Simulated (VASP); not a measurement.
OSZICAR of a VASP run on VC₃₆Si₃₅:

### OSZICAR
```
...
DAV:   5    -0.623237062938E+03   -0.17691E+00   -0.17674E+00   912   0.298E+00    0.628E+01
RMM:   6    -0.561346502943E+03    0.61891E+02   -0.35185E+02   857   0.321E+01    0.370E+01
RMM:   7    -0.560862660263E+03    0.48384E+00   -0.74618E+01   777   0.189E+01    0.288E+01
RMM:   8    -0.553204041194E+03    0.76586E+01   -0.29282E+01   767   0.120E+01    0.139E+01
RMM:   9    -0.552466530945E+03    0.73751E+00   -0.83964E+00   781   0.571E+00    0.667E+00
RMM:  10    -0.552366739777E+03    0.99791E-01   -0.35013E+00   789   0.328E+00    0.491E+00
RMM:  11    -0.552195102834E+03    0.17164E+00   -0.70601E-01   746   0.202E+00    0.159E+00
RMM:  12    -0.552216072408E+03   -0.20970E-01   -0.19147E-01   768   0.814E-01    0.715E-01
RMM:  13    -0.552212099315E+03    0.39731E-02   -0.31732E-02   843   0.368E-01    0.522E-01
RMM:  14    -0.552212118614E+03   -0.19299E-04   -0.22341E-02   747   0.257E-01    0.420E-01
RMM:  15    -0.552212157442E+03   -0.38828E-04   -0.47830E-03   770   0.150E-01    0.121E-01
RMM:  16    -0.552212018839E+03    0.13860E-03   -0.11277E-03   784   0.634E-02    0.593E-02
RMM:  17    -0.552212018034E+03    0.80510E-06   -0.57432E-04   797   0.419E-02    0.450E-02
RMM:  18    -0.552212020400E+03   -0.23658E-05   -0.96323E-05   710   0.206E-02
   1 F= -.55221202E+03 E0= -.55219011E+03  d E =-.552212E+03  mag=     0.1939
       N       E                     dE             d eps       ncg     rms          rms(c)
DAV:   1    -0.552283647511E+03   -0.71629E-01   -0.16204E+02   864   0.382E+01    0.439E+00
RMM:   2    -0.552779981681E+03   -0.49633E+00   -0.76357E+00   744   0.689E+00    0.299E+00
RMM:   3    -0.552802700210E+03   -0.22719E-01   -0.10762E+00   748   0.247E+00    0.208E+00
RMM:   4    -0.552779108357E+03    0.23592E-01   -0.30513E-01   772   0.134E+00    0.181E+00
RMM:   5    -0.552762987876E+03    0.16120E-01   -0.95089E-02   748   0.727E-01    0.465E-01
RMM:   6    -0.552764872093E+03   -0.18842E-02   -0.29607E-02   807   0.374E-01    0.285E-01
RMM:   7    -0.552764879291E+03   -0.71989E-05   -0.55409E-03   828   0.162E-01    0.113E-01
RMM:   8    -0.552764993451E+03   -0.11416E-03   -0.16528E-03   802   0.792E-02    0.414E-02
RMM:   9    -0.552764975011E+03    0.18441E-04   -0.33788E-04   779   0.390E-02    0.246E-02
RMM:  10    -0.552764982547E+03   -0.75360E-05   -0.12312E-04   804   0.212E-02    0.121E-02
RMM:  11    -0.552764982819E+03   -0.27209E-06   -0.18089E-05   460   0.958E-03
   2 F= -.55276498E+03 E0= -.55273944E+03  d E =-.552962E+00  mag=     0.0565
       N       E                     dE             d eps       ncg     rms          rms(c)
DAV:   1    -0.552935619316E+03   -0.17064E+00   -0.19903E+01   832   0.135E+01    0.142E+00
RMM:   2    -0.552986159498E+03   -0.50540E-01   -0.83982E-01   744   0.233E+00    0.798E-01
RMM:   3    -0.552983821613E+03    0.23379E-02   -0.11979E-01   744   0.792E-01    0.367E-01
RMM:   4    -0.552985515073E+03   -0.16935E-02   -0.25071E-02   806   0.368E-01    0.433E-01
RMM:   5    -0.552984467646E+03    0.10474E-02   -0.58227E-03   773   0.192E-01    0.139E-01
RMM:   6    -0.552984510236E+03   -0.42590E-04   -0.17310E-03   771   0.907E-02    0.589E-02
RMM:   7    -0.552984536068E+03   -0.25832E-04   -0.35625E-04   879   0.408E-02    0.233E-02
RMM:   8    -0.552984538311E+03   -0.22421E-05   -0.77103E-05   697   0.187E-02
   3 F= -.55298454E+03 E0= -.55296177E+03  d E =-.772518E+00  mag=     0.0345
       N       E                     dE             d eps       ncg     rms          rms(c)
DAV:   1    -0.553029024603E+03   -0.44489E-01   -0.11689E+01   848   0.105E+01    0.103E+00
RMM:   2    -0.553057562769E+03   -0.28538E-01   -0.42690E-01   744   0.166E+00    0.165E+00
RMM:   3    -0.553045970215E+03    0.11593E-01   -0.61953E-02   762   0.619E-01    0.559E-01
RMM:   4    -0.553044112125E+03    0.18581E-02   -0.19450E-02   749   0.281E-01    0.473E-01
RMM:   5    -0.553043502180E+03    0.60994E-03   -0.60004E-03   769   0.183E-01    0.662E-02
RMM:   6    -0.553043609726E+03   -0.10755E-03   -0.14119E-03   809   0.768E-02    0.522E-02
RMM:   7    -0.553043616879E+03   -0.71531E-05   -0.27132E-04   840   0.338E-02    0.210E-02
RMM:   8    -0.553043615149E+03    0.17296E-05   -0.43998E-05   576   0.147E-02
   4 F= -.55304362E+03 E0= -.55302084E+03  d E =-.590768E-01  mag=     0.0227
       N       E                     dE             d eps       ncg     rms          rms(c)
DAV:   1    -0.553044634047E+03   -0.10172E-02   -0.18845E-01   864   0.133E+00    0.132E-01
RMM:   2    -0.553045082538E+03   -0.44849E-03   -0.68190E-03   744   0.210E-01    0.199E-01
RMM:   3    -0.553044906764E+03    0.17577E-03   -0.94658E-04   760   0.782E-02    0.659E-02
RMM:   4    -0.553044873715E+03    0.33049E-04   -0.34738E-04   748   0.373E-02    0.525E-02
RMM:   5    -0.553044869006E+03    0.47093E-05   -0.10093E-04   709   0.232E-02    0.845E-03
RMM:   6    -0.553044870541E+03   -0.15356E-05   -0.20416E-05   482   0.930E-03
   5 F= -.55304487E+03 E0= -.55302209E+03  d E =-.603322E-01  mag=     0.0171
       N       E                     dE             d eps       ncg     rms          rms(c)
DAV:   1    -0.553050882437E+03   -0.60134E-02   -0.48373E+00   864   0.738E+00    0.585E-01
RMM:   2    -0.553069168496E+03   -0.18286E-01   -0.23296E-01   744   0.115E+00    0.536E-01
RMM:   3    -0.553070099967E+03   -0.93147E-03   -0.28057E-02   762   0.357E-01    0.275E-01
RMM:   4    -0.553069606166E+03    0.49380E-03   -0.51580E-03   767   0.166E-01    0.248E-01
RMM:   5    -0.553069450695E+03    0.15547E-03   -0.18216E-03   763   0.929E-02    0.446E-02
RMM:   6    -0.553069502444E+03   -0.51749E-04   -0.50214E-04   844   0.431E-02    0.304E-02
RMM:   7    -0.553069505569E+03   -0.31253E-05   -0.80135E-05   660   0.182E-02
   6 F= -.55306951E+03 E0= -.55304674E+03  d E =-.246350E-01  mag=     0.0118
       N       E                     dE             d eps       ncg     rms          rms(c)
DAV:   1    -0.553069465218E+03    0.37226E-04   -0.40858E-01   880   0.214E+00    0.171E-01
RMM:   2    -0.553070973040E+03   -0.15078E-02   -0.19383E-02   744   0.332E-01    0.142E-01
RMM:   3    -0.553071068490E+03   -0.95449E-04   -0.22615E-03   749   0.103E-01    0.841E-02
RMM:   4    -0.553071025818E+03    0.42671E-04   -0.53210E-04   771   0.520E-02    0.677E-02
RMM:   5    -0.553071015429E+03    0.10390E-04   -0.14335E-04   733   0.260E-02    0.139E-02
RMM:   6    -0.553071019490E+03   -0.40615E-05   -0.38099E-05   532   0.118E-02
   7 F= -.55307102E+03 E0= -.55304826E+03  d E =-.261489E-01  mag=     0.0087
       N       E                     dE             d eps       ncg     rms          rms(c)
DAV:   1    -0.553072011787E+03   -0.99636E-03   -0.18553E+00   864   0.450E+00    0.368E-01
RMM:   2    -0.553079367901E+03   -0.73561E-02   -0.91927E-02   744   0.700E-01    0.305E-01
RMM:   3    -0.553079806478E+03   -0.43858E-03   -0.10853E-02   750   0.217E-01    0.188E-01
RMM:   4    -0.553079581379E+03    0.22510E-03   -0.22475E-03   775   0.105E-01    0.120E-01
RMM:   5    -0.553079575877E+03    0.55015E-05   -0.59313E-04   775   0.524E-02    0.302E-02
RMM:   6    -0.553079593214E+03   -0.17337E-04   -0.14438E-04   757   0.235E-02    0.151E-02
RMM:   7    -0.553079594349E+03   -0.11349E-05   -0.21236E-05   484   0.968E-03
   8 F= -.55307959E+03 E0= -.55305665E+03  d E =-.857486E-02  mag=     0.0059
       N       E                     dE             d eps       ncg     rms          rms(c)
DAV:   1    -0.553079541633E+03    0.51581E-04   -0.94225E-02   864   0.101E+00    0.830E-02
RMM:   2    -0.553079920095E+03   -0.37846E-03   -0.47095E-03   744   0.160E-01    0.737E-02
RMM:   3    -0.553079937796E+03   -0.17700E-04   -0.55382E-04   751   0.498E-02    0.403E-02
RMM:   4    -0.553079927688E+03    0.10107E-04   -0.10995E-04   681   0.239E-02    0.292E-02
RMM:   5    -0.553079927635E+03    0.53478E-07   -0.38157E-05   528   0.133E-02
   9 F= -.55307993E+03 E0= -.55305693E+03  d E =-.890814E-02  mag=     0.0047
       N       E                     dE             d eps       ncg     rms          rms(c)
DAV:   1    -0.553080126501E+03   -0.19881E-03   -0.78432E-01   832   0.287E+00    0.237E-01
RMM:   2    -0.553082985574E+03   -0.28591E-02   -0.35722E-02   744   0.446E-01    0.257E-01
RMM:   3    -0.553082975675E+03    0.98986E-05   -0.43429E-03   755   0.143E-01    0.106E-01
RMM:   4    -0.553082922227E+03    0.53448E-04   -0.97591E-04   781   0.663E-02    0.942E-02
RMM:   5    -0.553082907687E+03    0.14541E-04   -0.29449E-04   766   0.379E-02    0.173E-02
RMM:   6    -0.553082914984E+03   -0.72968E-05   -0.71171E-05   622   0.169E-02
  10 F= -.55308291E+03 E0= -.55305987E+03  d E =-.298735E-02  mag=     0.0034
       N       E                     dE             d eps       ncg     rms          rms(c)
DAV:   1    -0.553082915001E+03   -0.73141E-05   -0.82402E-04   864   0.922E-02    0.100E-02
RMM:   2    -0.553082919096E+03   -0.40949E-05   -0.43244E-05   479   0.156E-02    0.538E-03
RMM:   3    -0.553082919686E+03   -0.59015E-06   -0.56224E-06   418   0.531E-03    0.645E-03
RMM:   4    -0.553082919625E+03    0.60747E-07   -0.12647E-06   273   0.274E-03
  11 F= -.55308292E+03 E0= -.55305988E+03  d E =-.299199E-02  mag=     0.0028
       N       E                     dE             d eps       ncg     rms          rms(c)
DAV:   1    -0.553083172021E+03   -0.25234E-03   -0.20788E-01   862   0.147E+00    0.120E-01
RMM:   2    -0.553083762932E+03   -0.59091E-03   -0.82691E-03   744   0.220E-01    0.638E-02
RMM:   3    -0.553083807276E+03   -0.44344E-04   -0.11021E-03   748   0.709E-02    0.569E-02
RMM:   4    -0.553083800076E+03    0.71998E-05   -0.22376E-04   782   0.347E-02    0.372E-02
RMM:   5    -0.553083795118E+03    0.49585E-05   -0.58780E-05   616   0.167E-02
  12 F= -.55308380E+03 E0= -.55306080E+03  d E =-.875493E-03  mag=     0.0022
```

### Question
Which electronic solver shows in the log?

### Answer
It is blocked Davidson (ALGO = Normal, or the opening steps of other solvers) and then RMM-DIIS (ALGO = Fast or VeryFast). The INCAR had ALGO = Fast.

### Question
How was spin treated?

### Answer
Collinear spin (ISPIN = 2): the summary line carries one mag value, 0.00 μB in the cell. The cell holds 295 electrons, an odd number, so whole occupations would leave at least one unpaired spin. Here the smearing (Gaussian, 0.05 eV) spreads the odd electron over both spins.

### Question
Can the final energy be trusted as converged?

### Answer
The run converged, but on a state without a moment and with fractional occupations; a spin-polarised state may lie lower, and this run doesn't rule it out. It stopped with EDIFF = 1E-5, NELM = 100, NSW = 60 and EDIFFG = -0.03 after 12 ionic steps (PBE GGA, plane waves, VASP's PBE PAW potentials (set 64)).  The cell is charged, with a uniform compensating background. The supercell is sampled at Γ alone, which is coarse: total energies, pressure and levels can be off, energies of defects by several tenths of an eV.

The cell is a supercell with a defect, built from SiC (4h): vanadium on a silicon site (V_Si), charge +2.
